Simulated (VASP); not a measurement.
# LuSb (Pm-3m) in VASP: single point with HSE06

Aim: the single point of LuSb with HSE06.

Everything below comes from runs of VASP 6.6.1. Logs are shortened: lines on timing, memory, paths and dates and some standing lists are left out, and cuts for length are marked.

### 1 The cell of the first run

Symmetry: Pm-3m, No. 221, cubic system. Conventional cell: a = 3.731 Å, b = 3.731 Å, c = 3.731 Å, α = 90.00°, β = 90.00°, γ = 90.00°. Within 4.3 Å of Lu (site symmetry m-3m) lie 8 Sb at 3.23 Å and 6 Lu at 3.73 Å. Within 4.3 Å of Sb (site symmetry m-3m) lie 8 Lu at 3.23 Å and 6 Sb at 3.73 Å.

### 2 Single point, HSE06

POSCAR

```
LuSb
1.0
    3.7311542711      0.0000000000      0.0000000000
    0.0000000000      3.7311542711      0.0000000000
    0.0000000000      0.0000000000      3.7311542711
Lu Sb
1 1
Direct
    0.0000000000      0.0000000000      0.0000000000
    0.5000000000      0.5000000000      0.5000000000
```

INCAR.step1

```
PREC = Accurate
ENCUT = 520
EDIFF = 1E-5
ISMEAR = -1
SIGMA = 0.02
LREAL = False
LASPH = True
NELM = 60
ALGO = Normal
ISIF = 2
LWAVE = True
LCHARG = False
NBANDS = 22
GGA = PE
```

INCAR.step2

```
PREC = Accurate
ENCUT = 520
EDIFF = 1E-6
ISMEAR = -1
SIGMA = 0.02
LREAL = False
LASPH = True
NELM = 60
ALGO = Normal
ISIF = 2
LWAVE = False
LCHARG = False
GGA = PE
LHFCALC = True
HFSCREEN = 0.2079
PRECFOCK = Normal
NBANDS = 22
ISTART = 1
```

KPOINTS

```
Automatic mesh
0
Gamma
  4 4 4
```

Potentials or basis: VASP PAW PBE potentials, release 64 (Lu, Sb).

On the command line:

```sh
cat potpaw_PBE.64/Lu/POTCAR potpaw_PBE.64/Sb/POTCAR > POTCAR
cp INCAR.step1 INCAR
mpirun -np 1 vasp_std > vasp.out
cp INCAR.step2 INCAR
mpirun -np 1 vasp_std > vasp.out
```

OUTCAR:

```text
PREC = Accurate
   ENCUT = 520
   EDIFF = 1E-6
   ISMEAR = -1
   LREAL = False
   LASPH = True
   NELM = 60
   ISIF = 2
   GGA = PE
   LHFCALC = True
   HFSCREEN = 0.2079
   PRECFOCK = Normal
   ISTART = 1

 ion  position               nearest neighbor table
   1  0.000  0.000  0.000-   2 3.23   2 3.23   2 3.23   2 3.23   2 3.23   2 3.23   2 3.23   2 3.23

   2  0.500  0.500  0.500-   1 3.23   1 3.23   1 3.23   1 3.23   1 3.23   1 3.23   1 3.23   1 3.23

  LATTYP: Found a simple cubic cell.
 ALAT       =     3.7311542711

  Lattice vectors:

 A1 = (   3.7311542711,   0.0000000000,   0.0000000000)
 A2 = (   0.0000000000,   3.7311542711,   0.0000000000)
 A3 = (   0.0000000000,   0.0000000000,   3.7311542711)

Analysis of symmetry for initial positions (statically):
=====================================================================
 Subroutine PRICEL returns:
 Original cell was already a primitive cell.

 Routine SETGRP: Setting up the symmetry group for a
 simple cubic supercell.

 Subroutine GETGRP returns: Found 48 space group operations
 (whereof 48 operations were pure point group operations)
 out of a pool of 48 trial point group operations.

The static configuration has the point symmetry O_h .

Analysis of symmetry for dynamics (positions and initial velocities):
=====================================================================
 Subroutine PRICEL returns:
 Original cell was already a primitive cell.

 Routine SETGRP: Setting up the symmetry group for a
 simple cubic supercell.

 Subroutine GETGRP returns: Found 48 space group operations
 (whereof 48 operations were pure point group operations)
 out of a pool of 48 trial point group operations.

The dynamic configuration has the point symmetry O_h .

 Subroutine INISYM returns: Found 48 space group operations
 (whereof 48 operations are pure point group operations),
 and found     1 'primitive' translations

----------------------------------------------------------------------------------------

                                     Primitive cell

  volume of cell :      51.9433

  direct lattice vectors                    reciprocal lattice vectors
     3.731154271  0.000000000  0.000000000     0.268013576  0.000000000  0.000000000
     0.000000000  3.731154271  0.000000000     0.000000000  0.268013576  0.000000000
     0.000000000  0.000000000  3.731154271     0.000000000  0.000000000  0.268013576

  length of vectors
     3.731154271  3.731154271  3.731154271     0.268013576  0.268013576  0.268013576

  position of ions in fractional coordinates (direct lattice)
     0.000000000  0.000000000  0.000000000
     0.500000000  0.500000000  0.500000000

  ion indices of the primitive-cell ions
   primitive index   ion index
                 1           1
                 2           2

----------------------------------------------------------------------------------------

 KPOINTS: Automatic mesh

Automatic generation of k-mesh.
 Grid dimensions read from file:
 generate k-points for:    4    4    4

 Generating k-lattice:

  Cartesian coordinates                     Fractional coordinates (reciprocal lattice)
     0.067003394  0.000000000  0.000000000     0.250000000  0.000000000  0.000000000
     0.000000000  0.067003394  0.000000000     0.000000000  0.250000000  0.000000000
     0.000000000  0.000000000  0.067003394     0.000000000  0.000000000  0.250000000

  Length of vectors
     0.067003394  0.067003394  0.067003394

  Shift w.r.t. Gamma in fractional coordinates (k-lattice)
     0.000000000  0.000000000  0.000000000

 Subroutine IBZKPT returns following result:
 ===========================================

 Found     10 irreducible k-points:

 Following reciprocal coordinates:
            Coordinates               Weight
  0.000000  0.000000  0.000000      1.000000
  0.250000  0.000000  0.000000      6.000000
  0.500000  0.000000  0.000000      3.000000
  0.250000  0.250000  0.000000     12.000000
  0.500000  0.250000  0.000000     12.000000
  0.500000  0.500000  0.000000      3.000000
  0.250000  0.250000  0.250000      8.000000
  0.500000  0.250000  0.250000     12.000000
  0.500000  0.500000  0.250000      6.000000
  0.500000  0.500000  0.500000      1.000000
   k-points           NKPTS =     10   k-points in BZ     NKDIM =     64   number of bands    NBANDS=     22
   number of dos      NEDOS =    301   number of ions     NIONS =      2
   total plane-waves  NPLWV =  21952
   dimension x,y,z NGX =    28 NGY =   28 NGZ =   28
   dimension x,y,z NGXF=    56 NGYF=   56 NGZF=   56
   ions per type =               1   1
   NGX,Y,Z   is equivalent  to a cutoff of  12.48, 12.48, 12.48 a.u.
   NGXF,Y,Z  is equivalent  to a cutoff of  24.95, 24.95, 24.95 a.u.
 SYSTEM =  unknown system
   PREC   = accura    normal or accurate (medium, high low for compatibility)
   ISTART =      1    job   : 0-new  1-cont  2-samecut
   ICHARG =      0    charge: 1-file 2-atom 10-const
   ISPIN  =      1    spin polarized calculation?
   LNONCOLLINEAR =      F non collinear calculations
   LSORBIT =      F    spin-orbit coupling
   LASPH  =      T    aspherical Exc in radial PAW
   ENCUT  =  520.0 eV  38.22 Ry    6.18 a.u.   6.94  6.94  6.94*2*pi/ulx,y,z
   NELM   =     60;   NELMIN=  2; NELMDL=  0     # of ELM steps
   EDIFF  = 0.1E-05   stopping-criterion for ELM
   LREAL  =      F    real-space projection
   EDIFFG = 0.1E-04   stopping-criterion for IOM
   NSW    =      0    number of steps for IOM
   IBRION =     -1    ionic relax: 0-MD 1-quasi-New 2-CG
   NFREE  =      0    steps in history (QN), initial steepest desc. (CG)
   ISIF   =      2    stress and relaxation
   ISYM   =      3    0-nonsym 1-usesym 2-fastsym
   POTIM  = 0.5000    time-step for ionic-motion
   TEBEG  =    0.0;   TEEND  =   0.0 temperature during run
   PSTRESS=    0.0 pullay stress
   NELECT =      30.0000    total number of electrons
   NUPDOWN=      -1.0000    fix difference up-down
   EMIN   =  10.00;   EMAX   =-10.00  energy-range for DOS
   EFERMI =   0.00;   METHOD = LEGACY
   ISMEAR =    -1;   SIGMA  =   0.02  broadening in eV -4-tet -1-fermi 0-gaus
   EFERMI_NEDOS =   21; number of points for ismear=-14 and -15
   IALGO  =     38    algorithm
   IMIX   =      1    mixing-type and parameters
     AMIX     =   0.40;   BMIX     =  1.00
     AMIX_MAG =   1.60;   BMIX_MAG =  1.00
  volume/ion in A,a.u.               =      25.97       175.27
  Fermi-wavevector in a.u.,A,eV,Ry     =   1.363344  2.576346 25.289233  1.858706
  Thomas-Fermi vector in A             =   2.489755
   LORBIT       =      0    0 simple, 1 ext, 2 COOP (PROOUT), +10 PAW based schemes
   GGA     = PE    functional components
   LHFCALC =     T    Hartree Fock is set to
   PRECFOCK=normal    Normal, Fast or Accurate (Low or Medium for compatibility)
   ENCUT4O =  -1.0   cutoff for four orbital integrals eV
   NKREDX  =     1    reduce k-point grid by
   NKREDY  =     1    reduce k-point grid by
   NKREDZ  =     1    reduce k-point grid by
   AEXX    =    0.2500 exact exchange contribution
   HFSCREEN=    0.2079 screening length (either q_TF or 0.3 A-1)
   HFSCREENC=   0.2079 screening length for correlation (either q_TF or 0.3 A-1)
   ENCUTFOCK=  -1.0 apply spherical cutoff to Coloumb kernel
   IVDW    =     0    specifies the selected vdW correction
   LEPSILON=     F    determine dielectric tensor
   LRPA    =     F    only Hartree local field effects (RPA)
 non-spin polarized calculation
  energy-cutoff  :      520.00
  volume of cell :       51.94
 maximum number of plane-waves:      1420
 NGX is ok and might be reduce to    28
  NGX = 24; NGY = 24; NGZ = 24

 number of electron      30.0000002 magnetization

 Free energy of the ion-electron system (eV)
  ---------------------------------------------------
  ext. energy  EPLUGINS =         0.00000000
  ---------------------------------------------------
  free energy    TOTEN  =       -11.46917488 eV

  energy without entropy =      -11.46332973  energy(sigma->0) =      -11.46625231

 E-fermi :   5.9830     XC(G=0):  -8.8602

 val. band max:        5.9474735908   @ k =   0.5000   0.2500   0.0000
 cond. band min:       5.9869184811   @ k =   0.5000   0.5000   0.2500
 fundamental gap:      0.0394448902
 Fermi energy:         5.9830068145

 k-point     1 :       0.0000    0.0000    0.0000
  band No.  band energies     occupation
      1     -54.2514      2.00000
      2     -23.5116      2.00000
      3     -23.5116      2.00000
      4     -23.5116      2.00000
      5      -6.4240      2.00000
      6      -2.8031      2.00000
[... 14 lines left out ...]
     21      10.1435      0.00000
     22      15.8402      0.00000

 k-point     2 :       0.2500    0.0000    0.0000
  band No.  band energies     occupation
      1     -54.2495      2.00000
      2     -23.5882      2.00000
      3     -23.5022      2.00000
      4     -23.5021      2.00000
      5      -5.6996      2.00000
      6      -2.8118      2.00000
[... 14 lines left out ...]
     21      11.8230      0.00000
     22      13.2840      0.00000

 k-point     3 :       0.5000    0.0000    0.0000
  band No.  band energies     occupation
      1     -54.2475      2.00000
      2     -23.6630      2.00000
      3     -23.4925      2.00000
      4     -23.4925      2.00000
      5      -4.5481      2.00000
      6      -2.8093      2.00000
[... 14 lines left out ...]
     21      13.4076      0.00000
     22      13.4076      0.00000

 k-point     4 :       0.2500    0.2500    0.0000
  band No.  band energies     occupation
      1     -54.2475      2.00000
      2     -23.5789      2.00000
      3     -23.5754      2.00000
      4     -23.4945      2.00000
      5      -5.1054      2.00000
      6      -2.8108      2.00000
[... 14 lines left out ...]
     21      13.1333      0.00000
     22      14.8423      0.00000

 k-point     5 :       0.5000    0.2500    0.0000
  band No.  band energies     occupation
      1     -54.2455      2.00000
      2     -23.6508      2.00000
      3     -23.5658      2.00000
      4     -23.4867      2.00000
      5      -4.2530      2.00000
      6      -2.8082      2.00000
[... 14 lines left out ...]
     21      11.6956      0.00000
     22      13.3617      0.00000

 k-point     6 :       0.5000    0.5000    0.0000
  band No.  band energies     occupation
      1     -54.2435      2.00000
      2     -23.6381      2.00000
      3     -23.6381      2.00000
      4     -23.4809      2.00000
      5      -3.8727      2.00000
      6      -2.8197      2.00000
[... 14 lines left out ...]
     21      11.9764      0.00000
     22      14.7781      0.00000

 k-point     7 :       0.2500    0.2500    0.2500
  band No.  band energies     occupation
      1     -54.2455      2.00000
      2     -23.5731      2.00000
      3     -23.5635      2.00000
      4     -23.5635      2.00000
      5      -4.5818      2.00000
      6      -2.8026      2.00000
[... 14 lines left out ...]
     21      11.6344      0.00000
     22      15.5708      0.00000

 k-point     8 :       0.5000    0.2500    0.2500
  band No.  band energies     occupation
      1     -54.2436      2.00000
      2     -23.6377      2.00000
      3     -23.5606      2.00000
      4     -23.5514      2.00000
      5      -3.8559      2.00000
      6      -2.8095      2.00000
[... 14 lines left out ...]
     21      13.4589      0.00000
     22      13.8422      0.00000

 k-point     9 :       0.5000    0.5000    0.2500
  band No.  band energies     occupation
      1     -54.2416      2.00000
      2     -23.6242      2.00000
      3     -23.6242      2.00000
      4     -23.5460      2.00000
      5      -3.3681      2.00000
      6      -2.8106      2.00000
[... 14 lines left out ...]
     21      13.0578      0.00000
     22      14.5903      0.00000

 k-point    10 :       0.5000    0.5000    0.5000
  band No.  band energies     occupation
      1     -54.2398      2.00000
      2     -23.6100      2.00000
      3     -23.6100      2.00000
      4     -23.6100      2.00000
      5      -3.0445      2.00000
      6      -2.8045      2.00000
[... 14 lines left out ...]
     21      12.1310      0.00000
     22      13.9894      0.00000

------------------------ aborting loop because EDIFF is reached ----------------------------------------

  FORCE on cell =-STRESS in cart. coord.  units (eV):
  Direction    XX          YY          ZZ          XY          YZ          ZX
  --------------------------------------------------------------------------------------
  -------------------------------------------------------------------------------------
  Total        0.1130964      0.1130964      0.1130964     -0.0000000     -0.0000000     -0.0000000
  in kB        3.4884277      3.4884277      3.4884277     -0.0000000     -0.0000000     -0.0000000
  external PRESSURE =       3.4884277 kB  Pullay stress =       0.0000000 kB

 VOLUME and BASIS-vectors are now :
 -----------------------------------------------------------------------------
  energy-cutoff  :      520.00
  volume of cell :       51.94
      direct lattice vectors                 reciprocal lattice vectors
     3.731154271  0.000000000  0.000000000     0.268013576  0.000000000  0.000000000
     0.000000000  3.731154271  0.000000000     0.000000000  0.268013576  0.000000000
     0.000000000  0.000000000  3.731154271     0.000000000  0.000000000  0.268013576

 POSITION                                       TOTAL-FORCE (eV/Angst)
 -----------------------------------------------------------------------------------
      0.00000      0.00000      0.00000         0.000000      0.000000      0.000000
      1.86558      1.86558      1.86558         0.000000      0.000000      0.000000
 -----------------------------------------------------------------------------------
    total drift:                                0.000003      0.000006      0.000002

  FREE ENERGIE OF THE ION-ELECTRON SYSTEM (eV)
  ---------------------------------------------------
  free  energy   TOTEN  =       -11.4691748800 eV

  energy  without entropy=      -11.4633297337  energy(sigma->0) =      -11.46625231
```

Wall time 28 min (1 thread of AMD EPYC 7R13 (Zen 3), shared host); peak memory 0.26 GiB.

What came out:

```
Free energy            : -11.4692 eV
Pressure               : 0.3 GPa
Band gap on the k mesh : zero (bands 15 and 16 overlap by 0.18 eV)
```

Caveat: the k points lie up to 0.42 Å⁻¹ apart; the structure was generated, so it needn't be the stable form of LuSb; the PAW data sets were made with another functional, which shifts forces and pressure a little; spin-orbit coupling is left out, which moves the levels of the heavy elements.

The gap in the log of VASP goes by the Fermi energy; the results here count the filled bands.